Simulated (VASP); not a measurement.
Computed with PBE GGA, VASP's PBE PAW potentials (set 64) (plane waves; VASP).

A VASP calculation is set up with these files.

**KPOINTS**
```
k-points along high-symmetry lines
15
Line-mode
Reciprocal
  0.000000   0.000000   0.000000 ! GAMMA
  0.500000   0.000000   0.500000 ! X

  0.500000   0.000000   0.500000 ! X
  0.625000   0.250000   0.625000 ! U

  0.375000   0.375000   0.750000 ! K
  0.000000   0.000000   0.000000 ! GAMMA

  0.000000   0.000000   0.000000 ! GAMMA
  0.500000   0.500000   0.500000 ! L

  0.500000   0.500000   0.500000 ! L
  0.500000   0.250000   0.750000 ! W

  0.500000   0.250000   0.750000 ! W
  0.500000   0.000000   0.500000 ! X
```

**INCAR**
```
ALGO = Normal
EDIFF = 1E-7
ENCUT = 400
GGA = PE
ICHARG = 11
ISMEAR = 0
LASPH = .TRUE.
LCHARG = .FALSE.
LMAXMIX = 4
LORBIT = 11
LREAL = .FALSE.
LWAVE = .FALSE.
NELM = 100
PREC = Accurate
SIGMA = 0.05
SYSTEM = Mg2Ge
```

### POSCAR
```
Mg2Ge
1
   -0.0000000000     3.2034967184     3.2034967184
    3.2034967184    -0.0000000000     3.2034967184
    3.2034967184     3.2034967184     0.0000000000
Mg Ge
2 1
Direct
  0.2500000000   0.2500000000   0.2500000000
  0.7500000000   0.7500000000   0.7500000000
  1.0000000000   0.0000000000   1.0000000000
```

POTCAR, in this order: Mg Ge_d (PBE.64 set). Program: vasp_std. Read from the step before: CHGCAR.

The run wrote:

### OSZICAR
```
       N       E                     dE             d eps       ncg     rms          rms(c)
DAV:   1     0.702692371195E+02    0.70269E+02   -0.79713E+03  2430   0.196E+03
DAV:   2     0.116789918654E+01   -0.69101E+02   -0.67084E+02  2405   0.361E+02
DAV:   3    -0.689548218548E+01   -0.80634E+01   -0.78649E+01  2945   0.895E+01
DAV:   4    -0.711100962489E+01   -0.21553E+00   -0.21543E+00  2730   0.155E+01
DAV:   5    -0.711599293607E+01   -0.49833E-02   -0.49830E-02  3009   0.244E+00
DAV:   6    -0.711617795683E+01   -0.18502E-03   -0.18502E-03  2817   0.385E-01
DAV:   7    -0.711618805048E+01   -0.10094E-04   -0.10093E-04  3287   0.845E-02
DAV:   8    -0.711618838136E+01   -0.33089E-06   -0.33079E-06  2757   0.122E-02
DAV:   9    -0.711618839787E+01   -0.16506E-07   -0.16455E-07  2236   0.259E-03
   1 F= -.71161884E+01 E0= -.71159994E+01  d E =-.377958E-03
```

OUTCAR:
```
 val. band max:        3.4640155611   @ k =   0.0000   0.0000   0.0000

 cond. band min:       3.6174107844   @ k =   0.5000   0.0000   0.5000



 k-point     1 :       0.0000    0.0000    0.0000
  band No.  band energies     occupation
      1     -20.2239      2.00000
      2     -20.2239      2.00000
      3     -20.2239      2.00000
      4     -20.2064      2.00000
      5     -20.2064      2.00000
      6      -6.2355      2.00000
      7       3.4640      1.98281
      8       3.4640      1.98280
      9       3.4640      1.98280
     10       4.4433      0.00000
     11       6.2594      0.00000
     12       6.2594      0.00000
     13       6.2594      0.00000

 k-point     2 :       0.0357    0.0000    0.0357
  band No.  band energies     occupation
      1     -20.2239      2.00000
      2     -20.2238      2.00000
      3     -20.2238      2.00000
      4     -20.2063      2.00000
      5     -20.2063      2.00000
      6      -6.2214      2.00000
      7       3.2532      2.00000
      8       3.4106      1.99990
      9       3.4106      1.99990
     10       4.6655      0.00000
     11       6.1990      0.00000
     12       6.3353      0.00000
     13       6.3353      0.00000

 k-point     3 :       0.0714    0.0000    0.0714
  band No.  band energies     occupation
      1     -20.2239      2.00000
      2     -20.2237      2.00000
      3     -20.2237      2.00000
      4     -20.2063      2.00000
      5     -20.2063      2.00000
      6      -6.1792      2.00000
      7       2.8507      2.00000
      8       3.2668      2.00000
      9       3.2668      2.00000
     10       5.0959      0.00000
     11       6.0363      0.00000
     12       6.5460      0.00000
     13       6.5460      0.00000

 k-point     4 :       0.1071    0.0000    0.1071
  band No.  band energies     occupation
      1     -20.2240      2.00000
      2     -20.2235      2.00000
      3     -20.2235      2.00000
      4     -20.2063      2.00000
...
```

The density is held fixed in this step, so its total energy and stress have no physical meaning.

The compound is Mg2Ge in the antifluorite structure. It was relaxed first.
